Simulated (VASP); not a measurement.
Calculation: PBE GGA, VASP's PBE PAW potentials (set 64) (plane waves; VASP).

The input files of a VASP run:

File KPOINTS:
```
Automatic mesh
0
Gamma
10 10 10
0 0 0
```

**INCAR**
```
SYSTEM=HgSe
PREC=Accurate; ENCUT=480; LREAL=.False.
LASPH=.True.
EDIFF=1E-7; NELM=100; ALGO=Normal
LMAXMIX=6
ISMEAR=1; SIGMA=0.1
GGA=PE
IBRION=2; NSW=30; ISIF=2
EDIFFG=-0.01
LWAVE=.False.; LCHARG=.False.
```

File POSCAR:
```
HgSe
1.0
  0.0000000000   3.1346522976   3.0719592516
  3.1346522976   0.0000000000   3.0719592516
  3.1346522976   3.1346522976   0.0000000000
Hg Se
1 1
Direct
  1.0000000000   1.0000000000   1.0000000000
  0.2500000000   0.2500000000   0.2500000000
```

POTCAR, in this order: Hg Se (PBE.64 set). Program: vasp_std.

The run wrote:

OSZICAR:
```
       N       E                     dE             d eps       ncg     rms          rms(c)
DAV:   1     0.107386759319E+03    0.10739E+03   -0.81737E+03  2684   0.114E+03
DAV:   2     0.181380064168E+00   -0.10721E+03   -0.10140E+03  2957   0.271E+02
DAV:   3    -0.436493240754E+01   -0.45463E+01   -0.45239E+01  3192   0.574E+01
DAV:   4    -0.438974660424E+01   -0.24814E-01   -0.24810E-01  2862   0.432E+00
DAV:   5    -0.438989031046E+01   -0.14371E-03   -0.14370E-03  3182   0.313E-01    0.710E+00
DAV:   6    -0.409403985490E+01    0.29585E+00   -0.62529E-01  3802   0.119E+01    0.559E+00
DAV:   7    -0.408548663464E+01    0.85532E-02   -0.12367E-01  2887   0.288E+00    0.258E+00
DAV:   8    -0.408479661722E+01    0.69002E-03   -0.14678E-02  2807   0.173E+00    0.204E-01
DAV:   9    -0.408463574671E+01    0.16087E-03   -0.21330E-03  3172   0.719E-01    0.766E-02
DAV:  10    -0.408463765687E+01   -0.19102E-05   -0.20125E-04  2782   0.205E-01    0.329E-02
DAV:  11    -0.408465452408E+01   -0.16867E-04   -0.53316E-05  2747   0.837E-02    0.129E-02
DAV:  12    -0.408465232261E+01    0.22015E-05   -0.11966E-05  2988   0.521E-02    0.515E-03
DAV:  13    -0.408465262176E+01   -0.29914E-06   -0.17035E-06  2742   0.867E-03    0.309E-03
DAV:  14    -0.408465253277E+01    0.88986E-07   -0.14406E-07  2390   0.427E-03
   1 F= -.40846525E+01 E0= -.40847176E+01  d E =-.408465E+01
```

File OUTCAR:
```
------------------------ aborting loop because EDIFF is reached ----------------------------------------
  FORCE on cell =-STRESS in cart. coord.  units (eV):
  Direction    XX          YY          ZZ          XY          YZ          ZX
  --------------------------------------------------------------------------------------
  Total        0.3098663      0.3098663      0.4090962      0.0000000      0.0000000      0.0000000
  in kB        8.2235757      8.2235757     10.8570494      0.0000000      0.0000000      0.0000000
  external PRESSURE =       9.1014003 kB  Pullay stress =       0.0000000 kB
  volume of cell :       60.37
      direct lattice vectors                 reciprocal lattice vectors
     0.000000000  3.134652298  3.071959252    -0.159507324  0.159507324  0.162762576
     3.134652298  0.000000000  3.071959252     0.159507324 -0.159507324  0.162762576
     3.134652298  3.134652298  0.000000000     0.159507324  0.159507324 -0.162762576
  FREE ENERGIE OF THE ION-ELECTRON SYSTEM (eV)
  ---------------------------------------------------
  free  energy   TOTEN  =        -4.0846525328 eV

  energy  without entropy=       -4.0848477118  energy(sigma->0) =       -4.08471759

 reached required accuracy - stopping structural energy minimisation
```
(Selected blocks of OUTCAR.)

### OUTCAR
```
 val. band max:        1.0709205735   @ k =   0.0000   0.0000   0.0000

 cond. band min:       1.1290189051   @ k =   0.0000   0.0000   0.0000


 Fermi energy:         1.0924728239

 k-point     1 :       0.0000    0.0000    0.0000
  band No.  band energies     occupation
      1     -11.8948      2.00000
      2      -5.6793      2.00000
      3      -5.6793      2.00000
      4      -5.6705      2.00000
      5      -5.0565      2.00000
      6      -5.0415      2.00000
      7       0.0653      2.00000
      8       1.0709      1.35555
      9       1.0709      1.35555
     10       1.1290      0.42486
     11       6.6643      0.00000
     12       6.6688      0.00000
     13       6.6688      0.00000

 k-point     2 :       0.1000    0.0000    0.0000
  band No.  band energies     occupation
      1     -11.8582      2.00000
      2      -5.6623      2.00000
      3      -5.6616      2.00000
      4      -5.6519      2.00000
      5      -5.0572      2.00000
      6      -5.0434      2.00000
      7      -0.5154      2.00000
      8       0.9793      2.06792
      9       1.0204      1.93377
     10       1.5189     -0.00000
     11       6.3927      0.00000
     12       6.7954      0.00000
     13       6.8026      0.00000

 k-point     3 :       0.2000    0.0000    0.0000
  band No.  band energies     occupation
      1     -11.7606      2.00000
      2      -5.6203      2.00000
      3      -5.6140      2.00000
      4      -5.5791      2.00000
      5      -5.0547      2.00000
      6      -5.0446      2.00000
      7      -1.4948      2.00000
      8       0.7517      2.00002
      9       0.8018      2.00031
     10       1.9935     -0.00000
     11       6.2740      0.00000
     12       7.0685      0.00000
     13       7.1071      0.00000

 k-point     4 :       0.3000   -0.0000    0.0000
  band No.  band energies     occupation
      1     -11.6362      2.00000
      2      -5.5751      2.00000
      3      -5.5650      2.00000
...
```

Unless said otherwise, spin-orbit coupling is left out, though it shifts the bands of the heavy elements here.

The compound is HgSe in the zinc blende structure. This cell was strained or had an atom moved on purpose.
